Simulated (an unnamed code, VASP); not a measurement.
# SnO2 in two plane-wave programs, part 3 of 3

Aim: how closely do two programs agree when they are given the same cell, functional and k mesh? The cell is taken from a series of runs on this material, whose earlier steps may have relaxed, scaled, displaced or heated it; both programs get it as it stands.

VASP 6.6.1 and the unnamed code.

So far: VASP: zone-centre phonons, PBE, pair 1; the unnamed code: zone-centre phonons, PBE, pair 1; Differences; VASP: zone-centre phonons, PBE, pair 2; the unnamed code: zone-centre phonons, PBE, pair 2; Side by side.

### Step 8. The unnamed code: zone-centre phonons, PBE, pair 3

Level of this step: the unnamed code beside VASP: Kohn-Sham DFT, plane waves, PBE (unnamed code).

Second derivatives magnify differences that forces hide, and they need a tight electronic threshold.

The cell is taken from a series of runs on this material, whose earlier steps may have relaxed, scaled, displaced or heated it; both programs get it as it stands.

The input, input.yaml:

```yaml
crystal:
  lattice:
    - [3.2272770113, 0.0, 0.0]
    - [-1.6136385057, 2.906700032, 0.0]
    - [0.0, 0.0, 28.308]
  atoms:
    - { symbol: Sn, position: [0.0, 0.0, 0.3532570298] }
    - { symbol: O, position: [0.3341557615, 0.668311523, 0.3880068263] }
    - { symbol: O, position: [0.6658442385, 0.331688477, 0.3185072333] }
  periodic: [true, true, false]
kpoints:
  mp_grid: { grid: [9, 9, 1] }
hamiltonian:
  xc: pbe
  pseudopotentials: { kind: paw, paw: { folder: soft_1 } }
scf:
  occupations: { method: fixed }
output:
  eigenvalues: true
phonons:
  method: dfpt
```

Launch:

```console
dft run input.yaml --threads 4 --pin off --max-ram 16384MiB --backend cpu --events-out ev --progress --plain --runs-dir out
```

Numbers of over 12 decimals in the logs are rounded to 6 here.

Output:

```text
[...]
Crystal: 3 atoms, lattice volume = 265.550 Å³
Basis set: ecut = 420 eV, 5291 PW (Γ), exchange–correlation on 48×48×384 points (8 copies of the dense FFT grid, shifted against one another)
Bands: 17, of which v1, the nominal top of the filled ones, is band 13 counted from 1 (12 counted from 0)
Symmetry: 4 space group operations
[...]
k-point 2: bands = [... 9 lower, -10.1413, -9.3275, -8.5891, -8.2900, -4.2183, -1.4744, 0.2250, 0.7134]
  k-point 24: bands = [... 9 lower, -11.0076, -9.6568, -8.6277, -8.1611, -2.9029, -0.1270, 0.6150, 2.5012]
[...]
ASR residual: 4.921e-5 → 0.000e0 eV/Å²; symmetrization residual: 8.008e-6 eV/Å²
[...]
ASR residual per site (eV/Å²): 2.97e-5 4.92e-5 4.76e-5
  Γ frequencies (cm⁻¹): 0.00 0.00 0.00 328.54 383.18 413.37 433.49 458.72 501.38
[...]
[key lines of the parts left out:]
SCF converged after 10 iterations
Free energy (F): -7158.561521 eV
Fermi energy:    -8.122486 eV
```

Wall time 30 s (4 threads of Arm Neoverse V2, shared host); peak memory 0.82 GiB.

### Step 9. VASP: zone-centre phonons, PBE, pair 3

The same cell, functional and mesh now go to VASP, with its own data sets.

The input, INCAR:

```
SYSTEM = SnO2
PREC = Accurate
ENCUT = 600
EDIFF = 1E-08
NELM = 120
ISMEAR = 0
SIGMA = 0.01
LREAL = .FALSE.
ALGO = Normal
GGA = PE
NBANDS = 19
LORBIT = 11
LWAVE = .FALSE.
LCHARG = .FALSE.
ISIF = 2
IBRION = 8
LASPH = .TRUE.
GGA_COMPAT = .FALSE.
EFERMI = MIDGAP
NELMDL = -8
KPAR = 2
```

The input, POSCAR:

```
SnO2
1.0
    3.2272770113      0.0000000000      0.0000000000
   -1.6136385057      2.9067000320      0.0000000000
    0.0000000000      0.0000000000     28.3080000000
Sn O
1 2
Direct
    0.0000000000      0.0000000000      0.3532570298
    0.3341557615      0.6683115230      0.3880068263
    0.6658442385      0.3316884770      0.3185072333
```

The input, KPOINTS:

```
Automatic mesh
0
Gamma
9 9 1
0 0 0
```

PAW data sets: Sn_d and O (PBE family, release 64).

Launch:

```console
mpirun -np 2 vasp_std
```

Output:

```text
[... set-up lines as in an earlier step ...]
 entering main loop
       N       E                     dE             d eps       ncg     rms          rms(c)
DAV:   1     0.243769187243E+03    0.24377E+03   -0.12118E+04  1102   0.121E+03
DAV:   2     0.164882726559E+02   -0.22728E+03   -0.22020E+03  1329   0.274E+02
DAV:   3    -0.202742399137E+02   -0.36763E+02   -0.36221E+02  1258   0.131E+02
DAV:   4    -0.211875404307E+02   -0.91330E+00   -0.91281E+00  1330   0.240E+01
[...]
DAV:  25    -0.181412811803E+02   -0.21230E-06   -0.16213E-09   983   0.199E-04    0.710E-05
DAV:  26    -0.181412812097E+02   -0.29362E-07   -0.19259E-10  1067   0.149E-04    0.833E-06
DAV:  27    -0.181412812175E+02   -0.78417E-08    0.58551E-11   926   0.581E-05
   1 F= -.18141281E+02 E0= -.18141281E+02  d E =0.000000E+00
 Linear response reoptimize wavefunctions to high precision
DAV:   1    -0.181412812232E+02   -0.56802E-08    0.10506E-10   989   0.399E-05
DAV:   2    -0.181412812232E+02    0.52751E-10    0.11478E-10   964   0.141E-05
 Linear response DOF=           6
 Linear response progress:
[...]
RMM:  13    -0.359713050760E+00    0.35980E-07   -0.36233E-08  1984   0.451E-05    0.307E-06
RMM:  14    -0.359713022447E+00    0.28313E-07   -0.37510E-09  1988   0.352E-05    0.328E-06
RMM:  15    -0.359713018293E+00    0.41542E-08   -0.36979E-08  1976   0.342E-05    0.105E-06
 first order change of Fermi-energy  -0.19210E-01
 force on displaced ion       2 direction 2 :   0.000  -7.851   0.757
 Linear response progress:
  Degree of freedom:   6/  6
       N       E                     dE             d eps       ncg     rms          rms(c)
RMM:   1    -0.407520933186E+00   -0.40752E+00    0.20795E-01  2003   0.402E+00
RMM:   2    -0.395182409090E+00    0.12339E-01   -0.13748E-02  1684   0.100E+00    0.185E-01
RMM:   3    -0.396099985558E+00   -0.91758E-03   -0.21417E-03  1849   0.316E-01    0.805E-02
RMM:   4    -0.396743367271E+00   -0.64338E-03   -0.30651E-04  1813   0.124E-01    0.399E-02
[...]
RMM:  19    -0.396944244610E+00    0.20170E-07    0.28070E-08  1993   0.540E-05    0.145E-06
RMM:  20    -0.396944225927E+00    0.18683E-07   -0.91164E-09  1970   0.422E-05    0.122E-06
RMM:  21    -0.396944222869E+00    0.30575E-08    0.15275E-08  1989   0.328E-05    0.468E-07
 first order change of Fermi-energy  -0.17042E+01
 force on displaced ion       2 direction 3 :  -0.000   0.754 -11.829
 Linear response finished
```

From OUTCAR (step 9):

```text
  Total       -0.6018764     -2.4488084      0.0096323      0.0000000     -0.0174783      0.0000000
  in kB       -3.6313847    -14.7747366      0.0581156      0.0000000     -0.1054542      0.0000000
  external PRESSURE =      -6.1160019 kB  Pullay stress =       0.0000000 kB

 POSITION                                       TOTAL-FORCE (eV/Angst)
 -----------------------------------------------------------------------------------
      0.00000      0.00000     10.00000         0.000000      0.000000      0.000000
     -0.00000      1.94258     10.98370         0.000000     -0.008683      0.047372
      1.61364      0.96412      9.01630        -0.000000      0.008683     -0.047372
 -----------------------------------------------------------------------------------
    total drift:                                0.000000      0.000004      0.000036

[... 1 part as in an earlier step ...]

[... 1 further part left out ...]
```

### Step 10. Differences

Compared:

```csv
quantity,unnamed code,VASP,difference
optical mode 1 (cm⁻¹),328.5,334.4,-1.74 %
optical mode 2 (cm⁻¹),383.2,388.3,-1.31 %
optical mode 3 (cm⁻¹),413.4,416.8,-0.82 %
optical mode 4 (cm⁻¹),433.5,436.7,-0.74 %
optical mode 5 (cm⁻¹),458.7,459.3,-0.12 %
optical mode 6 (cm⁻¹),501.4,499.0,+0.48 %
```

Modes are paired by rising frequency, not by their patterns, so a pair may set unlike modes beside each other; they are those without the splitting of longitudinal modes. Where the cell holds vacuum, a pressure given here is an average over it and none of the material.

### Step 11. What came out

* r.m.s. difference of the optical zone-centre modes, each program's sorted by frequency (zone-centre phonons, PBE, pair 1): 3.7 cm⁻¹
* difference in optical mode 1 (zone-centre phonons, PBE, pair 1): -1.6 %
* r.m.s. difference of the optical zone-centre modes, each program's sorted by frequency (zone-centre phonons, PBE, pair 2): 3.7 cm⁻¹
* difference in optical mode 1 (zone-centre phonons, PBE, pair 2): -1.8 %
* r.m.s. difference of the optical zone-centre modes, each program's sorted by frequency (zone-centre phonons, PBE, pair 3): 3.8 cm⁻¹
* difference in optical mode 1 (zone-centre phonons, PBE, pair 3): -1.7 %

The r.m.s. difference of the optical zone-centre modes, each program's sorted by frequency is 3.7 cm⁻¹ (zone-centre phonons, PBE, pair 1). Among the rows given in per cent, the largest difference of the zone-centre phonons, PBE, pair 1 pair is in optical mode 1, -1.6 %. Among the rows given in per cent, the largest difference of the zone-centre phonons, PBE, pair 2 pair is in optical mode 1, -1.8 %. Among the rows given in per cent, the largest difference of the zone-centre phonons, PBE, pair 3 pair is in optical mode 1, -1.7 %. 1 further pair of this series is not shown here. Such differences can come from data sets, numerical settings and the points named under the comparisons, not from the functional's error against experiment.

[Lines on the potential files, build, host, timing and source positions are cut from VASP's logs without a mark.]

[Logs are printed without paths, hosts, clocks, repeated set-up lines and the standing remarks that a program may print on its own settings, such as how far it seeks lower states.]

[Hosts, paths, dates, database ids (printed as entryN), source tags and the programs' standing remarks are cut or masked in the printed files.]

[VASP runs that did not converge can be left out without a line of their own.]
